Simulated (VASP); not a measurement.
Output of a VASP run:

File OSZICAR:
```
...
DAV:   8    -0.217894469583E+02    0.45294E-02   -0.10882E-01  3044   0.330E+00    0.509E-01
DAV:   9    -0.217875873497E+02    0.18596E-02   -0.27922E-02  3748   0.117E+00    0.316E-01
DAV:  10    -0.217875590582E+02    0.28291E-04   -0.15396E-03  3292   0.508E-01    0.993E-02
DAV:  11    -0.217874574900E+02    0.10157E-03   -0.64548E-04  3660   0.200E-01    0.282E-02
DAV:  12    -0.217874576987E+02   -0.20867E-06   -0.34046E-05  3832   0.906E-02    0.926E-03
DAV:  13    -0.217874565087E+02    0.11899E-05   -0.78955E-06  3972   0.287E-02    0.370E-03
DAV:  14    -0.217874565503E+02   -0.41569E-07   -0.85928E-07  1628   0.180E-02
   1 F= -.17891762E+02 E0= -.17891446E+02  d E =-.178918E+02
       N       E                     dE             d eps       ncg     rms          rms(c)
DAV:   1    -0.223773018555E+02   -0.58985E+00   -0.38005E+01  2588   0.102E+02    0.104E+01
DAV:   2    -0.214338452137E+02    0.94346E+00   -0.27181E+00  2996   0.269E+01    0.328E+00
DAV:   3    -0.212591088233E+02    0.17474E+00   -0.10219E+00  3996   0.111E+01    0.161E+00
DAV:   4    -0.212811456213E+02   -0.22037E-01   -0.51328E-02  3184   0.229E+00    0.768E-01
DAV:   5    -0.212911937858E+02   -0.10048E-01   -0.33755E-02  4288   0.164E+00    0.742E-01
DAV:   6    -0.213010778167E+02   -0.98840E-02   -0.17789E-02  4680   0.128E+00    0.212E-01
DAV:   7    -0.213007559147E+02    0.32190E-03   -0.22909E-03  3812   0.520E-01    0.729E-02
DAV:   8    -0.213007061992E+02    0.49715E-04   -0.14823E-04  3948   0.147E-01    0.170E-02
DAV:   9    -0.213007049287E+02    0.12705E-05   -0.12648E-05  4000   0.248E-02    0.884E-03
DAV:  10    -0.213007035110E+02    0.14178E-05   -0.42794E-06  3320   0.229E-02    0.826E-04
DAV:  11    -0.213007035502E+02   -0.39283E-07   -0.11926E-07  1468   0.427E-03
   2 F= -.17758640E+02 E0= -.17758347E+02  d E =0.133122E+00
       N       E                     dE             d eps       ncg     rms          rms(c)
DAV:   1    -0.222645725455E+02   -0.96387E+00   -0.21007E+01  2608   0.771E+01    0.673E+00
DAV:   2    -0.218140712106E+02    0.45050E+00   -0.20345E+00  3216   0.221E+01    0.258E+00
DAV:   3    -0.216963173011E+02    0.11775E+00   -0.36678E-01  4316   0.680E+00    0.608E-01
DAV:   4    -0.217030390420E+02   -0.67217E-02   -0.46166E-02  4296   0.184E+00    0.567E-01
DAV:   5    -0.217131088376E+02   -0.10070E-01   -0.15697E-02  4592   0.976E-01    0.184E-01
DAV:   6    -0.217140936310E+02   -0.98479E-03   -0.45911E-03  4436   0.633E-01    0.109E-01
DAV:   7    -0.217141803246E+02   -0.86694E-04   -0.72804E-04  3108   0.300E-01    0.345E-02
DAV:   8    -0.217141713786E+02    0.89459E-05   -0.63689E-05  3768   0.889E-02    0.916E-03
DAV:   9    -0.217141718435E+02   -0.46488E-06   -0.56526E-06  3532   0.191E-02
   3 F= -.17907299E+02 E0= -.17906982E+02  d E =-.155365E-01
       N       E                     dE             d eps       ncg     rms          rms(c)
DAV:   1    -0.217112916627E+02    0.28797E-02   -0.25544E-03  2712   0.834E-01    0.768E-02
DAV:   2    -0.217112327682E+02    0.58894E-04   -0.21887E-04  3032   0.235E-01    0.261E-02
DAV:   3    -0.217112203441E+02    0.12424E-04   -0.50700E-05  4612   0.791E-02    0.906E-03
DAV:   4    -0.217112220443E+02   -0.17003E-05   -0.30258E-06  3016   0.149E-02    0.562E-03
DAV:   5    -0.217112237343E+02   -0.16900E-05   -0.33945E-06  2924   0.162E-02    0.510E-03
DAV:   6    -0.217112244465E+02   -0.71221E-06   -0.29247E-07  1424   0.671E-03
   4 F= -.17907315E+02 E0= -.17906998E+02  d E =-.155525E-01
```

**OUTCAR**
```
------------------------ aborting loop because EDIFF is reached ----------------------------------------
  FORCE on cell =-STRESS in cart. coord.  units (eV):
  Direction    XX          YY          ZZ          XY          YZ          ZX
  --------------------------------------------------------------------------------------
  Total        3.8080505      3.8080505      3.8080505     -0.0000000     -0.0000000      0.0000000
  in kB      300.3265632    300.3265632    300.3265632     -0.0000000     -0.0000000      0.0000000
  external PRESSURE =       0.3265632 kB  Pullay stress =     300.0000000 kB
  volume of cell :       20.32
      direct lattice vectors                 reciprocal lattice vectors
    -0.000000000  2.165691116  2.165691116    -0.230873182  0.230873182  0.230873182
     2.165691116  0.000000000  2.165691116     0.230873182 -0.230873182  0.230873182
     2.165691116  2.165691116  0.000000000     0.230873182  0.230873182 -0.230873182
  FREE ENERGIE OF THE ION-ELECTRON SYSTEM (eV)
  ---------------------------------------------------
  free  energy   TOTEN  =       -21.7112244465 eV

  energy  without entropy=      -21.7102739302  energy(sigma->0) =      -21.71090761
  enthalpy is  TOTEN    =       -17.9073146204 eV   P V=        3.8039098261

 reached required accuracy - stopping structural energy minimisation
```
(Selected blocks of OUTCAR.)

POSCAR:
```
NbC
1
    0.0000000000     2.1829715411     2.1829715411
    2.1829715411     0.0000000000     2.1829715411
    2.1829715411     2.1829715411     0.0000000000
Nb C
1 1
Direct
  0.0000000000   0.0000000000   0.0000000000
  0.5000000000   0.5000000000   0.5000000000
```

Task: Reconstruct the remaining input files.

Result: Several could match; the one computed here: the input of the run itself, PBEsol GGA, plane waves, VASP's PBE PAW potentials (set 64).

**KPOINTS**
```
Automatic mesh
0
Gamma
  14 14 14
```

INCAR:
```
SYSTEM = NbC
PREC = Accurate
ENCUT = 620
EDIFF = 1E-6
NELM = 100
ALGO = Normal
LREAL = .FALSE.
LASPH = .TRUE.
ISMEAR = 1
SIGMA = 0.1
GGA = PS
LMAXMIX = 4
LWAVE = .FALSE.
LCHARG = .FALSE.
IBRION = 2
ISIF = 3
NSW = 40
EDIFFG = -0.02
PSTRESS = 300
```

POTCAR, in this order: Nb_sv C (PBE.64 set). Program: vasp_std.

Energy and stress use the plane-wave basis of the starting cell.

The compound is NbC in the rock salt structure. This run relaxes it under an external pressure of 30 GPa. Symmetry was kept, so distortions that lower it aren't found. The electron count is odd and the run is not spin-polarised, which forces a metal.
